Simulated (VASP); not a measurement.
Output of a VASP run:

File OUTCAR:
```
 ion  position               nearest neighbor table
   1  0.905  0.907  0.021-   4 2.13   5 2.14   4 2.14   5 2.19   5 2.20   4 2.20
   2  0.574  0.606  0.473-   4 1.10
   3  0.239  0.248  0.583-   5 0.99
   4  0.589  0.563  0.237-   2 1.10   1 2.13   1 2.14   1 2.20
   5  0.253  0.236  0.798-   3 0.99   1 2.14   1 2.19   1 2.20
  LATTYP: Found a base centered monoclinic cell.
 ALAT       =     5.7411100000
 B/A-ratio  =     0.5777924478
 C/A-ratio  =     0.8058546366
 COS(beta)  =    -0.0018726899
 Subroutine PRICEL returns:
 Original cell was already a primitive cell.
 Subroutine GETGRP returns: Found  1 space group operations
The static configuration has the point symmetry C_1 .
The dynamic configuration has the point symmetry C_1 .
The overall configuration has the point symmetry C_1 .
 Subroutine INISYM returns: Found  1 space group operations
 Subroutine IBZKPT returns following result:
 Found    123 irreducible k-points:

 Following reciprocal coordinates:
            Coordinates               Weight
  0.000000  0.000000  0.000000      1.000000
  0.142857 -0.000000  0.000000      2.000000
  0.000000 -0.142857  0.000000      2.000000
  0.285714  0.000000 -0.000000      2.000000
 -0.000000 -0.285714  0.000000      2.000000
  0.428571 -0.000000  0.000000      2.000000
  0.000000 -0.428571  0.000000      2.000000
  0.142857  0.142857  0.000000      2.000000
  0.285714  0.142857  0.000000      2.000000
 -0.142857 -0.285714  0.000000      2.000000
  0.428571  0.142857 -0.000000      2.000000
 -0.142857 -0.428571  0.000000      2.000000
 -0.428571  0.142857  0.000000      2.000000
 -0.142857  0.428571 -0.000000      2.000000
 -0.285714  0.142857  0.000000      2.000000
 -0.142857  0.285714  0.000000      2.000000
 -0.142857  0.142857  0.000000      2.000000
  0.285714  0.285714 -0.000000      2.000000
  0.428571  0.285714  0.000000      2.000000
 -0.285714 -0.428571  0.000000      2.000000
 -0.428571  0.285714  0.000000      2.000000
 -0.285714  0.428571 -0.000000      2.000000
 -0.285714  0.285714  0.000000      2.000000
  0.428571  0.428571  0.000000      2.000000
 -0.428571  0.428571  0.000000      2.000000
  0.000000  0.000000  0.200000      2.000000
  0.142857 -0.000000  0.200000      2.000000
  0.000000 -0.142857 -0.200000      2.000000
  0.285714  0.000000  0.200000      2.000000
 -0.000000 -0.285714 -0.200000      2.000000
  0.428571 -0.000000  0.200000      2.000000
  0.000000 -0.428571 -0.200000      2.000000
 -0.428571  0.000000  0.200000      2.000000
 -0.000000  0.428571 -0.200000      2.000000
 -0.285714 -0.000000  0.200000      2.000000
  0.000000  0.285714 -0.200000      2.000000
 -0.142857  0.000000  0.200000      2.000000
 -0.000000  0.142857 -0.200000      2.000000
  0.142857  0.142857  0.200000      2.000000
  0.285714  0.142857  0.200000      2.000000
   k-points           NKPTS =    123   k-points in BZ     NKDIM =    123   number of bands    NBANDS=     19
   number of dos      NEDOS =    301   number of ions     NIONS =      5
   total plane-waves  NPLWV =  17280
   dimension x,y,z NGX =    24 NGY =   24 NGZ =   30
   dimension x,y,z NGXF=    48 NGYF=   48 NGZF=   60
   ions per type =               1   2   2
   PREC   = accura    normal or accurate (medium, high low for compatibility)
   ISTART =      0    job   : 0-new  1-cont  2-samecut
   ICHARG =      2    charge: 1-file 2-atom 10-const
   ISPIN  =      2    spin polarized calculation?
   LNONCOLLINEAR =      F non collinear calculations
   LSORBIT =      F    spin-orbit coupling
   INIWAV =      1    electr: 0-lowe 1-rand  2-diag
   ENCUT  =  400.0 eV  29.40 Ry    5.42 a.u.   5.41  5.41  7.54*2*pi/ulx,y,z
   NELM   =    100;   NELMIN=  2; NELMDL= -5     # of ELM steps
   EDIFF  = 0.1E-05   stopping-criterion for ELM
   LREAL  =      F    real-space projection
...
```

File OSZICAR:
```
       N       E                     dE             d eps       ncg     rms          rms(c)
DAV:   1     0.211996621787E+03    0.21200E+03   -0.12595E+04  9412   0.129E+03
DAV:   2    -0.192117850046E+02   -0.23121E+03   -0.22150E+03 10545   0.368E+02
DAV:   3    -0.350674553756E+02   -0.15856E+02   -0.15658E+02 10496   0.106E+02
DAV:   4    -0.352972302339E+02   -0.22977E+00   -0.22844E+00 10323   0.137E+01
DAV:   5    -0.353002211714E+02   -0.29909E-02   -0.29895E-02 10484   0.164E+00    0.163E+01
DAV:   6    -0.323506626411E+02    0.29496E+01   -0.27058E+01 11130   0.484E+01    0.172E+01
DAV:   7    -0.319813099557E+02    0.36935E+00   -0.25037E+00  9982   0.222E+01    0.101E+01
DAV:   8    -0.319516032953E+02    0.29707E-01   -0.37827E-01 11141   0.577E+00    0.532E+00
DAV:   9    -0.319265698682E+02    0.25033E-01   -0.69993E-02 11061   0.271E+00    0.671E-01
DAV:  10    -0.319281681944E+02   -0.15983E-02   -0.26336E-02 10356   0.173E+00    0.322E-01
DAV:  11    -0.319286767747E+02   -0.50858E-03   -0.10584E-03 10272   0.304E-01    0.879E-02
DAV:  12    -0.319287739402E+02   -0.97165E-04   -0.86946E-05 10032   0.112E-01    0.419E-02
DAV:  13    -0.319288280439E+02   -0.54104E-04   -0.39847E-05  9774   0.508E-02    0.143E-02
DAV:  14    -0.319288351151E+02   -0.70711E-05   -0.86588E-06 10209   0.242E-02    0.701E-03
DAV:  15    -0.319288360744E+02   -0.95931E-06   -0.10383E-06  7088   0.954E-03
   1 F= -.31928836E+02 E0= -.31928362E+02  d E =-.947271E-03  mag=     5.0000
```

### OUTCAR
```
------------------------ aborting loop because EDIFF is reached ----------------------------------------
  FORCE on cell =-STRESS in cart. coord.  units (eV):
  Direction    XX          YY          ZZ          XY          YZ          ZX
  --------------------------------------------------------------------------------------
  Total       -1.4334133     -1.3357055     -5.0530969      0.0140838     -0.3060216     -0.3094215
  in kB      -52.1310635    -48.5775797   -183.7734607      0.5122082    -11.1295405    -11.2531895
  external PRESSURE =     -94.8273680 kB  Pullay stress =       0.0000000 kB
  volume of cell :       44.05
      direct lattice vectors                 reciprocal lattice vectors
     2.870555000 -1.658585000  0.000000000     0.174182345 -0.301461788  0.000326190
     2.870555000  1.658585000  0.000000000     0.174182345  0.301461788  0.000326190
    -0.008664000  0.000000000  4.626492000     0.000000000  0.000000000  0.216146489
 POSITION                                       TOTAL-FORCE (eV/Angst)
 -----------------------------------------------------------------------------------
      5.20160      0.00322      0.09500         0.133343     -0.180953     -0.004282
      3.38392      0.05212      2.18766        -0.331762     -0.348010     -3.300279
      1.39352      0.01606      2.69594         0.058062     -0.001397      0.449978
      3.30564     -0.04341      1.09544         0.253515      0.447933      3.707730
      1.39772     -0.02800      3.68966        -0.113158      0.082427     -0.853147
 -----------------------------------------------------------------------------------
    total drift:                               -0.000205     -0.000104     -0.001679
  FREE ENERGIE OF THE ION-ELECTRON SYSTEM (eV)
  ---------------------------------------------------
  free  energy   TOTEN  =       -31.9288360744 eV

  energy  without entropy=      -31.9278888035  energy(sigma->0) =      -31.92836244

 total charge

# of ion       s       p       d       tot
------------------------------------------
    1        0.205   6.190   4.945  11.340
    2        0.495   0.062   0.000   0.557
    3        0.590   0.107   0.000   0.698
    4        1.578   3.474   0.000   5.052
    5        1.580   3.538   0.000   5.118
--------------------------------------------------
tot          4.449  13.371   4.945  22.764

 magnetization (x)

# of ion       s       p       d       tot
------------------------------------------
    1        0.027   0.027   4.422   4.476
    2        0.010   0.002   0.000   0.012
    3        0.006   0.002   0.000   0.009
    4        0.019   0.072   0.000   0.091
    5        0.018   0.071   0.000   0.088
--------------------------------------------------
tot          0.079   0.174   4.422   4.676
```
(Selected blocks of OUTCAR.)

POSCAR:
```
Mn(HO)2
1
    2.8705550000    -1.6585850000     0.0000000000
    2.8705550000     1.6585850000     0.0000000000
   -0.0086640000     0.0000000000     4.6264920000
Mn H O
1 2 2
Direct
  0.9050880000   0.9070270000   0.0205330000
  0.5744190000   0.6058460000   0.4728550000
  0.2387650000   0.2484470000   0.5827180000
  0.5892270000   0.5630570000   0.2367760000
  0.2531020000   0.2362230000   0.7975080000
```

### Question
Write an INCAR and KPOINTS that could have produced this output.

### Answer
One answer among several that fit: the input of the run itself, PBEsol GGA, plane waves, VASP's PBE PAW potentials (set 64).

KPOINTS:
```
Automatic mesh
0
Gamma
7 7 5
0 0 0
```

**INCAR**
```
SYSTEM = Mn(HO)2
PREC = Accurate; ENCUT = 400; LREAL = F
LASPH = T
EDIFF = 1E-6; NELM = 100; ALGO = Normal
LMAXMIX = 4
ISMEAR = -1; SIGMA = 0.05
GGA = PS
ISPIN = 2
ISIF = 2
LWAVE = F; LCHARG = F; LORBIT = 11
```

POTCAR, in this order: Mn_pv H O (PBE.64 set). Program: vasp_std. The INCAR's line for the spin-polarised start is left out here.

At this cut-off the stress carries a Pulay error, which pulls relaxed volumes low. The run has a spin-polarised start. Other spin orders were not tried in this run.

The structure comes from a computed database's MnH2O2 entry; how it stands against other phases isn't given here. The cell was not relaxed at this level, atoms are displaced from their ideal sites. The k-mesh is coarse (spacing up to 0.31 per Å, 2π included), so the numbers may not be converged in it.
